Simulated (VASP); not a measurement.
# YSb (Fm-3m) in VASP: single point with r2SCAN

Aim: the single point of YSb with r2SCAN.

Program: VASP 6.6.1. These are calculated values, not measurements. Logs are shortened: lines on timing, memory, paths and dates and some standing lists are left out, and cuts for length are marked.

## (1) The cell of the first run

The structure is cubic, space group Fm-3m (No. 225). Conventional cell: a = 6.214 Å, b = 6.214 Å, c = 6.214 Å, α = 90.00°, β = 90.00°, γ = 90.00°. Y (site symmetry m-3m) has 6 Sb at 3.11 Å within 4.1 Å. Sb (site symmetry m-3m) has 6 Y at 3.11 Å within 4.1 Å.

## (2) Single point, r2SCAN

The input, POSCAR:

```
YSb
1.0
    0.0000000000      3.1072380000      3.1072380000
    3.1072380000      0.0000000000      3.1072380000
    3.1072380000      3.1072380000      0.0000000000
Y Sb
1 1
Direct
    0.0000000000      0.0000000000      0.0000000000
    0.5000000000      0.5000000000      0.5000000000
```

The input, INCAR.step1:

```
SYSTEM = YSb
ALGO = Normal ; EDIFF = 1E-5
ENCUT = 550 ; GGA = PE
GGA_COMPAT = .False. ; ISMEAR = 0
LASPH = .True. ; LCHARG = .False.
LREAL = .False. ; LWAVE = .True.
NBANDS = 15 ; NELM = 120
PREC = Accurate ; SIGMA = 0.0599
```

The input, INCAR.step2:

```
SYSTEM = YSb
ALGO = Normal ; EDIFF = 1E-6
ENCUT = 550 ; GGA_COMPAT = .False.
ISIF = 2 ; ISMEAR = 0
ISTART = 1 ; LASPH = .True.
LCHARG = .False. ; LMIXTAU = .True.
LREAL = .False. ; LWAVE = .False.
METAGGA = R2SCAN ; NBANDS = 15
NELM = 120 ; PREC = Accurate
SIGMA = 0.0599
```

The input, KPOINTS:

```
k-points
0
Gamma
  9 9 9
  0 0 0
```

Potentials or basis: VASP PAW PBE potentials, release 64 (Y_sv, Sb).

Launch:

```console
$ cat potpaw_PBE.64/Y_sv/POTCAR potpaw_PBE.64/Sb/POTCAR > POTCAR
$ cp INCAR.step1 INCAR
$ mpirun -np 1 vasp_std > vasp.out
$ cp INCAR.step2 INCAR
$ mpirun -np 1 vasp_std > vasp.out
```

OUTCAR:

```text
SYSTEM = YSb
   EDIFF = 1E-6
   ENCUT = 550
   ISIF = 2
   ISMEAR = 0
   ISTART = 1
   LASPH = .True.
   LREAL = .False.
   METAGGA = R2SCAN
   NELM = 120
   PREC = Accurate

 ion  position               nearest neighbor table
   1  0.000  0.000  0.000-   2 3.11   2 3.11   2 3.11   2 3.11   2 3.11   2 3.11
   2  0.500  0.500  0.500-   1 3.11   1 3.11   1 3.11   1 3.11   1 3.11   1 3.11

  LATTYP: Found a face centered cubic cell.
 ALAT       =     6.2144760000

  Lattice vectors:

 A1 = (   0.0000000000,   3.1072380000,   3.1072380000)
 A2 = (   3.1072380000,   0.0000000000,   3.1072380000)
 A3 = (   3.1072380000,   3.1072380000,   0.0000000000)

Analysis of symmetry for initial positions (statically):
=====================================================================
 Subroutine PRICEL returns:
 Original cell was already a primitive cell.

 Routine SETGRP: Setting up the symmetry group for a
 face centered cubic supercell.

 Subroutine GETGRP returns: Found 48 space group operations
 (whereof 48 operations were pure point group operations)
 out of a pool of 48 trial point group operations.

The static configuration has the point symmetry O_h .

Analysis of symmetry for dynamics (positions and initial velocities):
=====================================================================
 Subroutine PRICEL returns:
 Original cell was already a primitive cell.

 Routine SETGRP: Setting up the symmetry group for a
 face centered cubic supercell.

 Subroutine GETGRP returns: Found 48 space group operations
 (whereof 48 operations were pure point group operations)
 out of a pool of 48 trial point group operations.

The dynamic configuration has the point symmetry O_h .

 Subroutine INISYM returns: Found 48 space group operations
 (whereof 48 operations are pure point group operations),
 and found     1 'primitive' translations

----------------------------------------------------------------------------------------

                                     Primitive cell

  volume of cell :      60.0003

  direct lattice vectors                    reciprocal lattice vectors
     0.000000000  3.107238000  3.107238000    -0.160914613  0.160914613  0.160914613
     3.107238000  0.000000000  3.107238000     0.160914613 -0.160914613  0.160914613
     3.107238000  3.107238000  0.000000000     0.160914613  0.160914613 -0.160914613

  length of vectors
     4.394298121  4.394298121  4.394298121     0.278712285  0.278712285  0.278712285

  position of ions in fractional coordinates (direct lattice)
     0.000000000  0.000000000  0.000000000
     0.500000000  0.500000000  0.500000000

  ion indices of the primitive-cell ions
   primitive index   ion index
                 1           1
                 2           2

----------------------------------------------------------------------------------------

 KPOINTS: k-points

Automatic generation of k-mesh.
 Grid dimensions read from file:
 generate k-points for:    9    9    9

 Generating k-lattice:

  Cartesian coordinates                     Fractional coordinates (reciprocal lattice)
    -0.017879401  0.017879401  0.017879401     0.111111111  0.000000000  0.000000000
     0.017879401 -0.017879401  0.017879401     0.000000000  0.111111111  0.000000000
     0.017879401  0.017879401 -0.017879401     0.000000000  0.000000000  0.111111111

  Length of vectors
     0.030968032  0.030968032  0.030968032

  Shift w.r.t. Gamma in fractional coordinates (k-lattice)
     0.000000000  0.000000000  0.000000000

 Subroutine IBZKPT returns following result:
 ===========================================

 Found     35 irreducible k-points:

 Following reciprocal coordinates:
            Coordinates               Weight
  0.000000  0.000000  0.000000      1.000000
  0.111111  0.000000  0.000000      8.000000
  0.222222  0.000000  0.000000      8.000000
  0.333333  0.000000  0.000000      8.000000
  0.444444  0.000000  0.000000      8.000000
  0.111111  0.111111  0.000000      6.000000
[... 16 lines left out ...]
 -0.333333  0.333333  0.000000     12.000000
  0.444444  0.444444  0.000000      6.000000
 [... further k-points ...]
   k-points           NKPTS =     35   k-points in BZ     NKDIM =     35   number of bands    NBANDS=     15
   number of dos      NEDOS =    301   number of ions     NIONS =      2
   total plane-waves  NPLWV =  46656
   dimension x,y,z NGX =    36 NGY =   36 NGZ =   36
   dimension x,y,z NGXF=    72 NGYF=   72 NGZF=   72
   ions per type =               1   1
   NGX,Y,Z   is equivalent  to a cutoff of  13.62, 13.62, 13.62 a.u.
   NGXF,Y,Z  is equivalent  to a cutoff of  27.24, 27.24, 27.24 a.u.
 SYSTEM =  YSb
   PREC   = accura    normal or accurate (medium, high low for compatibility)
   ISTART =      1    job   : 0-new  1-cont  2-samecut
   ICHARG =      0    charge: 1-file 2-atom 10-const
   ISPIN  =      1    spin polarized calculation?
   LNONCOLLINEAR =      F non collinear calculations
   LSORBIT =      F    spin-orbit coupling
   LASPH  =      T    aspherical Exc in radial PAW
   ENCUT  =  550.0 eV  40.42 Ry    6.36 a.u.   8.40  8.40  8.40*2*pi/ulx,y,z
   NELM   =    120;   NELMIN=  2; NELMDL=  0     # of ELM steps
   EDIFF  = 0.1E-05   stopping-criterion for ELM
   LREAL  =      F    real-space projection
   EDIFFG = 0.1E-04   stopping-criterion for IOM
   NSW    =      0    number of steps for IOM
   IBRION =     -1    ionic relax: 0-MD 1-quasi-New 2-CG
   NFREE  =      0    steps in history (QN), initial steepest desc. (CG)
   ISIF   =      2    stress and relaxation
   ISYM   =      2    0-nonsym 1-usesym 2-fastsym
   POTIM  = 0.5000    time-step for ionic-motion
   TEBEG  =    0.0;   TEEND  =   0.0 temperature during run
   PSTRESS=    0.0 pullay stress
   NELECT =      16.0000    total number of electrons
   NUPDOWN=      -1.0000    fix difference up-down
   EMIN   =  10.00;   EMAX   =-10.00  energy-range for DOS
   EFERMI =   0.00;   METHOD = LEGACY
   ISMEAR =     0;   SIGMA  =   0.06  broadening in eV -4-tet -1-fermi 0-gaus
   EFERMI_NEDOS =   21; number of points for ismear=-14 and -15
   IALGO  =     38    algorithm
   IMIX   =      4    mixing-type and parameters
     AMIX     =   0.40;   BMIX     =  1.00
     AMIX_MAG =   1.60;   BMIX_MAG =  1.00
  volume/ion in A,a.u.               =      30.00       202.45
  Fermi-wavevector in a.u.,A,eV,Ry     =   1.053732  1.991265 15.107254  1.110352
  Thomas-Fermi vector in A             =   2.188865
   LORBIT       =      0    0 simple, 1 ext, 2 COOP (PROOUT), +10 PAW based schemes
   METAGGA = R2SCAN    functional components
   LHFCALC =     F    Hartree Fock is set to
   AEXX    =    0.0000 exact exchange contribution
   IVDW    =     0    specifies the selected vdW correction
   LEPSILON=     F    determine dielectric tensor
   LRPA    =     F    only Hartree local field effects (RPA)
 non-spin polarized calculation
 Gauss-broadening in eV      SIGMA  =   0.06
  energy-cutoff  :      550.00
  volume of cell :       60.00
 maximum number of plane-waves:      1807
 NGX is ok and might be reduce to    36
   NGX = 17   NGY = 17   NGZ = 17

 number of electron      15.9999999 magnetization

 Free energy of the ion-electron system (eV)
  ---------------------------------------------------
  ext. energy  EPLUGINS =         0.00000000
  ---------------------------------------------------
  free energy    TOTEN  =       -48.79214965 eV

  energy without entropy =      -48.79149490  energy(sigma->0) =      -48.79182228

 E-fermi :   5.0563     XC(G=0): -10.0924

 val. band max:        5.0361434857   @ k =   0.1111   0.1111   0.0000
 cond. band min:       5.1026861693   @ k =   0.3333   0.3333   0.0000
 fundamental gap:      0.0665426836
 Fermi energy:         5.0562836343

 k-point     1 :       0.0000    0.0000    0.0000
  band No.  band energies     occupation
      1     -39.4881      2.00000
      2     -18.7791      2.00000
      3     -18.7791      2.00000
      4     -18.7791      2.00000
      5      -5.2011      2.00000
      6       5.6538      0.00000
      7       5.6538      0.00000
      8       5.6538      0.00000
      9       6.3521      0.00000
     10       6.3522      0.00000
     11       6.3522      0.00000
     12       6.8364      0.00000
     13       6.8364      0.00000
     14       9.6206      0.00000
     15      12.1786      0.00000

 k-point     2 :       0.1111    0.0000    0.0000
  band No.  band energies     occupation
      1     -39.4876      2.00000
      2     -18.7909      2.00000
      3     -18.7796      2.00000
      4     -18.7795      2.00000
      5      -5.0696      2.00000
      6       4.5416      2.00000
      7       4.9231      1.99834
      8       4.9231      1.99834
      9       6.5554      0.00000
     10       6.5554      0.00000
     11       6.7863      0.00000
     12       7.7137      0.00000
     13       7.7137      0.00000
     14      10.3634      0.00000
     15      12.5306      0.00000

 k-point     3 :       0.2222    0.0000    0.0000
  band No.  band energies     occupation
      1     -39.4861      2.00000
      2     -18.8205      2.00000
      3     -18.7807      2.00000
      4     -18.7807      2.00000
      5      -4.7027      2.00000
      6       3.0057      2.00000
      7       4.0725      2.00000
      8       4.0725      2.00000
      9       6.9692      0.00000
     10       6.9692      0.00000
     11       7.0711      0.00000
     12       9.1461      0.00000
     13       9.1461      0.00000
     14      11.3826      0.00000
     15      13.0637      0.00000

 k-point     4 :       0.3333    0.0000    0.0000
  band No.  band energies     occupation
      1     -39.4844      2.00000
      2     -18.8537      2.00000
      3     -18.7820      2.00000
      4     -18.7820      2.00000
      5      -4.1978      2.00000
      6       1.6711      2.00000
      7       3.4716      2.00000
      8       3.4716      2.00000
      9       7.4646      0.00000
     10       7.5665      0.00000
     11       7.5666      0.00000
     12      10.4798      0.00000
     13      10.5628      0.00000
     14      10.5628      0.00000
     15      13.0152      0.00000
[... 307 lines left out ...]
 k-point    22 :      -0.4444    0.3333    0.0000
  band No.  band energies     occupation
      1     -39.4815      2.00000
      2     -18.8497      2.00000
      3     -18.8237      2.00000
      4     -18.8019      2.00000
      5      -3.8575      2.00000
      6       1.9588      2.00000
      7       2.6296      2.00000
      8       3.6287      2.00000
      9       6.1489      0.00000
     10       8.5272      0.00000
     11       8.6234      0.00000
     12       8.8930      0.00000
     13       9.2312      0.00000
     14      10.7891      0.00000
     15      13.6780      0.00000

 k-point    23 :      -0.3333    0.3333    0.0000
  band No.  band energies     occupation
      1     -39.4818      2.00000
      2     -18.8420      2.00000
      3     -18.8352      2.00000
      4     -18.7943      2.00000
      5      -3.7697      2.00000
      6       1.7619      2.00000
      7       2.3908      2.00000
      8       3.3507      2.00000
      9       6.9754      0.00000
     10       8.1721      0.00000
     11       8.6583      0.00000
     12       8.8365      0.00000
     13       9.9662      0.00000
     14      11.2103      0.00000
     15      13.4220      0.00000

 k-point    24 :       0.4444    0.4444    0.0000
  band No.  band energies     occupation
      1     -39.4814      2.00000
      2     -18.8555      2.00000
      3     -18.8104      2.00000
      4     -18.8104      2.00000
      5      -4.0216      2.00000
      6       1.9108      2.00000
      7       4.1345      2.00000
      8       4.1345      2.00000
      9       4.8395      2.00000
     10       7.6441      0.00000
     11       8.4735      0.00000
     12       8.9149      0.00000
     13       8.9149      0.00000
     14      10.0791      0.00000
     15      15.0923      0.00000

 [... further k-points ...]

------------------------ aborting loop because EDIFF is reached ----------------------------------------

  FORCE on cell =-STRESS in cart. coord.  units (eV):
  Direction    XX          YY          ZZ          XY          YZ          ZX
  --------------------------------------------------------------------------------------
  -------------------------------------------------------------------------------------
  Total       -0.0201768     -0.0201768     -0.0201768      0.0000000      0.0000000      0.0000000
  in kB       -0.5387786     -0.5387786     -0.5387786      0.0000000      0.0000000      0.0000000
  external PRESSURE =      -0.5387786 kB  Pullay stress =       0.0000000 kB

 VOLUME and BASIS-vectors are now :
 -----------------------------------------------------------------------------
  energy-cutoff  :      550.00
  volume of cell :       60.00
      direct lattice vectors                 reciprocal lattice vectors
     0.000000000  3.107238000  3.107238000    -0.160914613  0.160914613  0.160914613
     3.107238000  0.000000000  3.107238000     0.160914613 -0.160914613  0.160914613
     3.107238000  3.107238000  0.000000000     0.160914613  0.160914613 -0.160914613

 POSITION                                       TOTAL-FORCE (eV/Angst)
 -----------------------------------------------------------------------------------
      0.00000      0.00000      0.00000         0.000000      0.000000      0.000000
      3.10724      3.10724      3.10724         0.000000      0.000000     -0.000000
 -----------------------------------------------------------------------------------
    total drift:                               -0.000000      0.000000      0.000000

  FREE ENERGIE OF THE ION-ELECTRON SYSTEM (eV)
  ---------------------------------------------------
  free  energy   TOTEN  =       -48.7921496489 eV

  energy  without entropy=      -48.7914949028  energy(sigma->0) =      -48.79182228
```

Wall time 2.5 min (1 thread of Intel Xeon 8481C, shared host); peak memory 0.25 GiB.

Results:

```yaml
Free_energy: -48.7921 eV
Pressure: -0.1 GPa
Band_gap_on_the_k_mesh: zero (bands 8 and 9 overlap by 0.81 eV)
```

Caveat: the PAW data sets were made with another functional, which shifts forces and pressure a little; spin-orbit coupling is left out, which moves the levels of the heavy elements.

The gap in the log of VASP goes by the Fermi energy; the results here count the filled bands.